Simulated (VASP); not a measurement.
All values below come from PBE GGA, VASP's PBE PAW potentials (set 64) (plane waves; VASP).

The input files of a VASP run:

### INCAR
```
ISIF = 2   # forces and stress, cell fixed
LMAXMIX = 4
LWAVE = .FALSE.
LASPH = .TRUE.
ISMEAR = 0
LORBIT = 10
NELM = 100
ISPIN = 2   # spin-polarised
GGA = PE   # PBE
LCHARG = .FALSE.
LREAL = .FALSE.   # projection in real space or not
EDIFF = 1E-7
ALGO = Normal   # blocked Davidson
SYSTEM = NiO
PREC = Accurate
ENCUT = 600   # plane-wave cut-off (eV)
SIGMA = 0.05   # width (eV)
MAGMOM = 1.4 -1.4 0.0 0.0
```

**KPOINTS**
```
Automatic
0
gamma
  8 8 8
0 0 0
```

File POSCAR:
```
NiO
5.1240570
  0.8170587663   0.4076854344   0.4076854344
  0.4076854344   0.8170587663   0.4076854344
  0.4076854344   0.4076854344   0.8170587663
Ni O
2 2
Cart
  0.0000000000   0.0000000000   0.0000000000
  0.8162148175   0.8162148175   0.8162148175
  0.4081074088   0.4081074088   0.4081074088
  1.2243222263   1.2243222263   1.2243222263
```

POTCAR, in this order: Ni O (PBE.64 set). Program: vasp_std.

What VASP printed:

File OSZICAR:
```
       N       E                     dE             d eps       ncg     rms          rms(c)
DAV:   1     0.274006771309E+03    0.27401E+03   -0.17395E+04  5264   0.233E+03
DAV:   2     0.612132288300E+01   -0.26789E+03   -0.25134E+03  5344   0.432E+02
DAV:   3    -0.264903016612E+02   -0.32612E+02   -0.30917E+02  6036   0.167E+02
DAV:   4    -0.276346435664E+02   -0.11443E+01   -0.11345E+01  5880   0.329E+01
DAV:   5    -0.276666776885E+02   -0.32034E-01   -0.32020E-01  6200   0.524E+00    0.203E+01
DAV:   6    -0.250028794863E+02    0.26638E+01   -0.45618E+01  7876   0.111E+02    0.219E+01
DAV:   7    -0.233428439561E+02    0.16600E+01   -0.75370E+00  6724   0.847E+01    0.931E+00
DAV:   8    -0.235566729390E+02   -0.21383E+00   -0.22236E+00  5880   0.135E+01    0.608E+00
DAV:   9    -0.234707503901E+02    0.85923E-01   -0.21935E-01  8432   0.129E+01    0.181E+00
DAV:  10    -0.234912824805E+02   -0.20532E-01   -0.82734E-02  7420   0.460E+00    0.905E-01
DAV:  11    -0.234903423072E+02    0.94017E-03   -0.19731E-02  8320   0.383E+00    0.152E-01
DAV:  12    -0.234908343024E+02   -0.49200E-03   -0.47069E-03  5668   0.622E-01    0.116E-01
DAV:  13    -0.234907472300E+02    0.87072E-04   -0.30180E-04  7612   0.185E-01    0.569E-02
DAV:  14    -0.234907604987E+02   -0.13269E-04   -0.20617E-04  7808   0.225E-01    0.384E-02
DAV:  15    -0.234907548565E+02    0.56422E-05   -0.36032E-05  7724   0.869E-02    0.117E-02
DAV:  16    -0.234907553244E+02   -0.46783E-06   -0.55929E-06  7220   0.346E-02    0.437E-03
DAV:  17    -0.234907551419E+02    0.18245E-06   -0.37443E-07  4564   0.122E-02    0.995E-04
DAV:  18    -0.234907551478E+02   -0.59017E-08   -0.36857E-07  3692   0.550E-03
   1 F= -.23490755E+02 E0= -.23490755E+02  d E =-.669223E-14  mag=     0.0000
```

**OUTCAR**
```
------------------------ aborting loop because EDIFF is reached ----------------------------------------
  FORCE on cell =-STRESS in cart. coord.  units (eV):
  Direction    XX          YY          ZZ          XY          YZ          ZX
  --------------------------------------------------------------------------------------
  Total       -0.0427610     -0.0427610     -0.0427610     -0.0283797     -0.0283797     -0.0283797
  in kB       -1.8614124     -1.8614124     -1.8614124     -1.2353852     -1.2353852     -1.2353852
  external PRESSURE =      -1.8614124 kB  Pullay stress =       0.0000000 kB
  volume of cell :       36.81
      direct lattice vectors                 reciprocal lattice vectors
     4.186655691  2.089003404  2.089003404     0.357665805 -0.119057628 -0.119057628
     2.089003404  4.186655691  2.089003404    -0.119057628  0.357665805 -0.119057628
     2.089003404  2.089003404  4.186655691    -0.119057628 -0.119057628  0.357665805
 POSITION                                       TOTAL-FORCE (eV/Angst)
 -----------------------------------------------------------------------------------
      0.00000      0.00000      0.00000         0.000000     -0.000000      0.000000
      4.18233      4.18233      4.18233         0.000000     -0.000000     -0.000000
      2.09117      2.09117      2.09117         0.000000     -0.000000     -0.000000
      6.27350      6.27350      6.27350        -0.000000      0.000000      0.000000
 -----------------------------------------------------------------------------------
    total drift:                                0.000000     -0.000000     -0.000000
  FREE ENERGIE OF THE ION-ELECTRON SYSTEM (eV)
  ---------------------------------------------------
  free  energy   TOTEN  =       -23.4907551478 eV

  energy  without entropy=      -23.4907551478  energy(sigma->0) =      -23.49075515

 total charge

# of ion       s       p       d       tot
------------------------------------------
    1        0.326   0.394   8.258   8.978
    2        0.326   0.394   8.258   8.978
    3        1.558   3.407   0.000   4.965
    4        1.558   3.407   0.000   4.965
--------------------------------------------------
tot          3.769   7.601  16.515  27.885

 magnetization (x)

# of ion       s       p       d       tot
------------------------------------------
    1       -0.009  -0.013   1.372   1.350
    2        0.009   0.013  -1.372  -1.350
    3        0.000   0.000   0.000   0.000
    4        0.000   0.000   0.000   0.000
--------------------------------------------------
tot          0.000   0.000   0.000   0.000
```
(Selected blocks of OUTCAR.)

**OUTCAR**
```
 val. band max:        7.1927862011   @ k =   0.2500   0.2500   0.0000

 cond. band min:       8.1304505946   @ k =   0.5000   0.2500   0.2500


 Fermi energy:         7.4435288154

 spin component 1

 k-point     1 :       0.0000    0.0000    0.0000
  band No.  band energies     occupation
      1     -12.3657      1.00000
      2     -10.9949      1.00000
      3      -0.2091      1.00000
      4       2.3280      1.00000
      5       2.3281      1.00000
      6       4.9637      1.00000
      7       4.9637      1.00000
      8       4.9917      1.00000
      9       5.3734      1.00000
     10       5.3735      1.00000
     11       5.4781      1.00000
     12       5.7028      1.00000
     13       5.7028      1.00000
     14       6.6254      1.00000
     15       6.6256      1.00000
     16       6.9004      1.00000
     17       9.2554      0.00000
     18       9.2557      0.00000
     19       9.3785      0.00000
     20      13.3780      0.00000

 k-point     2 :       0.1250    0.0000    0.0000
  band No.  band energies     occupation
      1     -12.2082      1.00000
      2     -10.9695      1.00000
      3       0.0593      1.00000
      4       2.2406      1.00000
      5       2.3716      1.00000
      6       3.6081      1.00000
      7       4.3582      1.00000
      8       4.3789      1.00000
      9       5.4163      1.00000
     10       5.7292      1.00000
     11       5.7663      1.00000
     12       5.8938      1.00000
     13       6.2677      1.00000
     14       6.7001      1.00000
     15       6.7387      1.00000
     16       6.8903      1.00000
     17       8.7799      0.00000
     18       9.1582      0.00000
     19      10.3834      0.00000
     20      14.2863      0.00000

 k-point     3 :       0.2500    0.0000    0.0000
  band No.  band energies     occupation
      1     -11.7992      1.00000
      2     -10.9071      1.00000
      3       0.7209      1.00000
...
```

The compound is NiO in the rock salt, AFM-II order structure. It was relaxed first.
